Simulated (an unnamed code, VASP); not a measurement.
# MoS2 (2H MoS2 monolayer): VASP beside the unnamed code, part 2 of 2

Aim: how closely do two programs agree when they are given the same cell, functional and k mesh? Of the first pair: The structure shown is the end of the unnamed-code relaxation below.

VASP 6.6.1 and the unnamed code.

So far. Step 4 (Comparison): The largest component of a force difference here is 12 meV/Å. A gap on the mesh is an upper bound, since the band edges may lie between its points. Where the cell holds vacuum, a pressure given here is an average over it and none of the material.

### 6. VASP: single point, PBE, start cell, pair 2

Level of this step: PBE, no spin polarisation; plane waves and PAW (Mo_sv, S) (VASP).

The same cell, functional, mesh and smearing now go to VASP, with its own data sets.

INCAR reads:

```
SYSTEM = MoS2
PREC = Accurate
ENCUT = 400
EDIFF = 1E-06
NELM = 120
ISMEAR = -1
SIGMA = 0.05
LREAL = .FALSE.
ALGO = Normal
GGA = PE
NBANDS = 19
LASPH = .TRUE.
LORBIT = 11
LWAVE = .FALSE.
LCHARG = .FALSE.
ISIF = 2
GGA_COMPAT = .FALSE.
EFERMI = MIDGAP
```

POSCAR reads:

```
MoS2
1.0
    3.2996600000      0.0000000000      0.0000000000
   -1.6498300000      2.8575890000      0.0000000000
    0.0000000000      0.0000000000     16.3500000000
Mo S
1 2
Direct
    0.0000000000      0.0000000000      0.5000000000
    0.3333332750      0.6666665500      0.6025848318
    0.3333332750      0.6666665500      0.3974151682
```

KPOINTS reads:

```
Automatic mesh
0
Gamma
6 6 1
0 0 0
```

PAW data sets: Mo_sv and S (PBE family, release 64).

Launch:

```sh
> mpirun -np 1 vasp_std
```

Numbers of over 12 decimals in the logs are rounded to 6 here.

What it wrote:

```text
[... set-up lines as in an earlier step ...]
 entering main loop
       N       E                     dE             d eps       ncg     rms          rms(c)
DAV:   1     0.109037380410E+03    0.10904E+03   -0.12671E+04   378   0.908E+02
DAV:   2    -0.156710289216E+02   -0.12471E+03   -0.12272E+03   352   0.211E+02
DAV:   3    -0.231247745652E+02   -0.74537E+01   -0.73546E+01   342   0.451E+01
DAV:   4    -0.232587317933E+02   -0.13396E+00   -0.13375E+00   339   0.655E+00
[...]
DAV:  19    -0.213821029543E+02   -0.18669E-04   -0.12524E-06   251   0.348E-03    0.110E-03
DAV:  20    -0.213821049041E+02   -0.19498E-05   -0.98983E-08   221   0.113E-03    0.345E-04
DAV:  21    -0.213821053263E+02   -0.42222E-06   -0.13448E-08   181   0.438E-04
   1 F= -.21382105E+02 E0= -.21382105E+02  d E =-.858790E-07
```

Hardware: 1 MPI rank of Intel Xeon Platinum 8259CL at 2.50GHz (Skylake/Cascade Lake), shared host.

Parts of OUTCAR (step 6):

```text
  Total       -5.1087450     -5.1087436     -7.5467952      0.0000000     -0.0000000      0.0000000
  in kB      -53.0931014    -53.0930871    -78.4307620      0.0000000     -0.0000000      0.0000000
  external PRESSURE =     -61.5389835 kB  Pullay stress =       0.0000000 kB

 POSITION                                       TOTAL-FORCE (eV/Angst)
 -----------------------------------------------------------------------------------
      0.00000      0.00000      8.17500         0.000000      0.000000      0.000000
      0.00000      1.90506      9.85226        -0.000000     -0.000000     -2.215647
      0.00000      1.90506      6.49774        -0.000000      0.000000      2.215647
 -----------------------------------------------------------------------------------
    total drift:                               -0.000000      0.000337      0.000000

  FREE ENERGIE OF THE ION-ELECTRON SYSTEM (eV)
  ---------------------------------------------------
  free  energy   TOTEN  =       -21.3821053263 eV

  energy  without entropy=      -21.3821052405  energy(sigma->0) =      -21.38210528

[... 3 further parts left out ...]
[key lines of the parts left out:]
E-fermi :  -0.6988
```

### 7. Side by side

What differs besides the data sets and the points named for the pairs above, as far as they apply: the cutoff is 420 eV in the unnamed code and 400 eV in VASP. Total energies have different zeros and are not compared.

Forces (eV/Å; atoms numbered as in POSCAR):

| atom | unnamed code x, y, z | VASP x, y, z |
| --- | --- | --- |
| Mo1 | 0.000, 0.000, 0.000 | 0.000, 0.000, 0.000 |
| S2 | 0.000, 0.000, -2.214 | 0.000, 0.000, -2.216 |
| S3 | 0.000, 0.000, 2.214 | 0.000, 0.000, 2.216 |

The forces differ by 0.7 meV/Å r.m.s., which is 0.1 % of the r.m.s. force of 1.044 eV/Å (both taken over all components). Where the cell holds vacuum, a pressure given here is an average over it and none of the material.

### 8. The unnamed code: relaxation, PBE

This run makes the geometry at which the two programs are then compared.

The structure compared here is the end of the unnamed-code relaxation.

This is the run of step 5 again, met here at its other cell.

### 9. VASP: single point, PBE, cell relaxed in part, pair 3

The same cell, functional, mesh and smearing now go to VASP, with its own data sets.

Edit INCAR of step 6 so:

```diff
@@ -2,3 +2,3 @@
 PREC = Accurate
-ENCUT = 400
+ENCUT = 500
 EDIFF = 1E-06
```

POSCAR reads:

```
MoS2
1.0
    3.1846670437      0.0000000000      0.0000000000
   -1.5923335219      2.7580025625      0.0000000000
    0.0000000000      0.0000000000     16.3500000000
Mo S
1 2
Direct
    0.0000000000      0.0000000000      0.5000000000
    0.3333333333      0.6666666667      0.5955961823
    0.3333333333      0.6666666667      0.4044038177
```

KPOINTS is that of step 6.

Launch:

```sh
> mpirun -np 1 vasp_std
```

What it wrote:

```text
[... set-up lines as in an earlier step ...]
 entering main loop
       N       E                     dE             d eps       ncg     rms          rms(c)
DAV:   1     0.168758115407E+03    0.16876E+03   -0.13924E+04   346   0.109E+03
DAV:   2    -0.134426159212E+02   -0.18220E+03   -0.17982E+03   360   0.261E+02
DAV:   3    -0.232445466235E+02   -0.98019E+01   -0.97217E+01   358   0.556E+01
DAV:   4    -0.233742870531E+02   -0.12974E+00   -0.12952E+00   352   0.671E+00
[...]
DAV:  19    -0.218513260422E+02   -0.10733E-04   -0.81338E-07   238   0.415E-03    0.848E-04
DAV:  20    -0.218513292058E+02   -0.31636E-05   -0.16469E-07   218   0.121E-03    0.567E-04
DAV:  21    -0.218513296526E+02   -0.44674E-06   -0.10499E-08   184   0.387E-04
   1 F= -.21851330E+02 E0= -.21851330E+02  d E =-.130047E-07
```

Parts of OUTCAR (step 9):

```text
  Total       -0.0413905     -0.0413905     -0.0638833      0.0000000      0.0000000      0.0000000
  in kB       -0.4617795     -0.4617795     -0.7127241      0.0000000      0.0000000      0.0000000
  external PRESSURE =      -0.5454277 kB  Pullay stress =       0.0000000 kB

 POSITION                                       TOTAL-FORCE (eV/Angst)
 -----------------------------------------------------------------------------------
      0.00000      0.00000      8.17500         0.000000      0.000000      0.000000
     -0.00000      1.83867      9.73800        -0.000000     -0.000000     -0.013198
     -0.00000      1.83867      6.61200        -0.000000      0.000000      0.013198
 -----------------------------------------------------------------------------------
    total drift:                                0.000000     -0.000000     -0.000000

  FREE ENERGIE OF THE ION-ELECTRON SYSTEM (eV)
  ---------------------------------------------------
  free  energy   TOTEN  =       -21.8513296526 eV

  energy  without entropy=      -21.8513296396  energy(sigma->0) =      -21.85132965

[... 2 parts as in an earlier step ...]

[... 1 further part left out ...]
[key lines of the parts left out:]
E-fermi :  -0.3220
```

### 10. Differences

Compared:

| quantity | unnamed code | VASP | difference |
| --- | --- | --- | --- |
| pressure (GPa) | -0.01 | -0.05 | +0.05 |
| gap on the k mesh (eV) | 1.658 | 1.670 | -0.012 |

The largest component of a force difference here is 12 meV/Å. A gap on the mesh is an upper bound, since the band edges may lie between its points. Where the cell holds vacuum, a pressure given here is an average over it and none of the material.

### 11. Results

```json
{
  "difference in gap on the k mesh (single point, PBE, cell relaxed in part, pair 1)": "-0.012 eV",
  "r.m.s. force difference (single point, PBE, start cell, pair 2)": "0.068 % of the r.m.s. force",
  "difference in gap on the k mesh (single point, PBE, cell relaxed in part, pair 3)": "-0.012 eV"
}
```

The difference in gap on the k mesh is -0.012 eV (single point, PBE, cell relaxed in part, pair 3), within the 0.08 eV picked in this series as the mark of a large difference. Pairs 1 and 3 hold one cell, so they aren't independent. How closely two codes agree says nothing of how well the functional describes the real material.

[Lines on the potential files, build, host, timing and source positions are cut from VASP's logs without a mark.]

[Logs are printed without paths, hosts, clocks, repeated set-up lines and the standing remarks that a program may print on its own settings, such as how far it seeks lower states.]

[Hosts, paths, dates, database ids (printed as entryN), source tags and the programs' standing remarks are cut or masked in the printed files.]

[VASP runs that did not converge can be left out without a line of their own.]
